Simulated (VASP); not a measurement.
Level of theory: PBEsol GGA, VASP's PBE PAW potentials (set 64) (plane waves; VASP).

VASP ran on this input.

**INCAR**
```
SYSTEM = Zn
PREC = Accurate; ENCUT = 400; LREAL = .False.
LASPH = .True.; ICHARG = 11
EDIFF = 1E-7; NELM = 100; ALGO = Normal
LMAXMIX = 4
ISMEAR = 0; SIGMA = 0.05
GGA = PS
LWAVE = .False.; LCHARG = .False.; LORBIT = 11
```

File KPOINTS:
```
k-points along high-symmetry lines
10
Line-mode
Reciprocal
  0.000000   0.000000   0.000000 ! GAMMA
 -0.000000   0.500000   0.000000 ! M

 -0.000000   0.500000   0.000000 ! M
 -0.333333   0.666667   0.000000 ! K

 -0.333333   0.666667   0.000000 ! K
  0.000000   0.000000   0.000000 ! GAMMA

  0.000000   0.000000   0.000000 ! GAMMA
  0.000000   0.000000   0.500000 ! A

  0.000000   0.000000   0.500000 ! A
 -0.000000   0.500000   0.500000 ! L

 -0.000000   0.500000   0.500000 ! L
 -0.333333   0.666667   0.500000 ! H

 -0.333333   0.666667   0.500000 ! H
  0.000000   0.000000   0.500000 ! A

 -0.000000   0.500000   0.500000 ! L
 -0.000000   0.500000   0.000000 ! M

 -0.333333   0.666667   0.500000 ! H
 -0.333333   0.666667   0.000000 ! K
```

POSCAR:
```
Zn
2.6388180
  0.4999998648  -0.8660253268   0.0000000000
  0.4999998648   0.8660253268   0.0000000000
  0.0000000000   0.0000000000   1.7573946805
Zn
2
Cartesian
  0.4999998648   0.2886756863   0.4393486701
  0.4999998648  -0.2886756863   1.3180460104
```

POTCAR, in this order: Zn (PBE.64 set). Program: vasp_std. Read from the step before: CHGCAR.

Output of the run:

**OSZICAR**
```
       N       E                     dE             d eps       ncg     rms          rms(c)
DAV:   1     0.829661076514E+02    0.82966E+02   -0.11082E+04  2992   0.207E+03
DAV:   2     0.922427628029E-01   -0.82874E+02   -0.81319E+02  2960   0.274E+02
DAV:   3    -0.211223960770E+01   -0.22045E+01   -0.22018E+01  3576   0.547E+01
DAV:   4    -0.211755902676E+01   -0.53194E-02   -0.53192E-02  3536   0.269E+00
DAV:   5    -0.211756656275E+01   -0.75360E-05   -0.75361E-05  3392   0.824E-02
DAV:   6    -0.211756658550E+01   -0.22758E-07   -0.23117E-07  3392   0.431E-03
   1 F= -.21175666E+01 E0= -.21172022E+01  d E =-.728852E-03
```

### OUTCAR
```
 val. band max:        3.4911841471   @ k =  -0.3333   0.6667   0.2222

 cond. band min:       3.5379421594   @ k =  -0.3333   0.6667   0.1667



 k-point     1 :       0.0000    0.0000    0.0000
  band No.  band energies     occupation
      1      -7.5377      2.00000
      2      -5.3134      2.00000
      3      -4.4758      2.00000
      4      -4.2884      2.00000
      5      -4.2884      2.00000
      6      -4.2124      2.00000
      7      -4.2124      2.00000
      8      -3.9309      2.00000
      9      -3.9309      2.00000
     10      -3.6153      2.00000
     11      -3.6153      2.00000
     12      -0.2363      2.00000
     13       1.2759      2.00000
     14      19.9740      0.00000
     15      20.9103      0.00000
     16      20.9103      0.00000

 k-point     2 :       0.0000    0.0556    0.0000
  band No.  band energies     occupation
      1      -7.4447      2.00000
      2      -5.2739      2.00000
      3      -4.4709      2.00000
      4      -4.2942      2.00000
      5      -4.2659      2.00000
      6      -4.2227      2.00000
      7      -4.1910      2.00000
      8      -3.9509      2.00000
      9      -3.9415      2.00000
     10      -3.6789      2.00000
     11      -3.6128      2.00000
     12      -0.0746      2.00000
     13       1.3233      2.00000
     14      19.1596      0.00000
     15      19.9847      0.00000
     16      20.0739      0.00000

 k-point     3 :       0.0000    0.1111    0.0000
  band No.  band energies     occupation
      1      -7.1691      2.00000
      2      -5.1651      2.00000
      3      -4.4677      2.00000
      4      -4.3006      2.00000
      5      -4.2403      2.00000
      6      -4.1987      2.00000
      7      -4.1287      2.00000
      8      -4.0242      2.00000
      9      -3.9708      2.00000
     10      -3.8192      2.00000
     11      -3.6065      2.00000
     12       0.3749      2.00000
     13       1.4716      2.00000
     14      16.4844      0.00000
...
```

The density is held fixed in this step, so its total energy and stress have no physical meaning.

Zn is a metal: the band edges printed in OUTCAR are only the highest filled and lowest empty levels at the sampled k-points, and the difference between them is no band gap.

The crystal is Zn in the hcp structure. It was relaxed first, which changed the volume by -8 %.
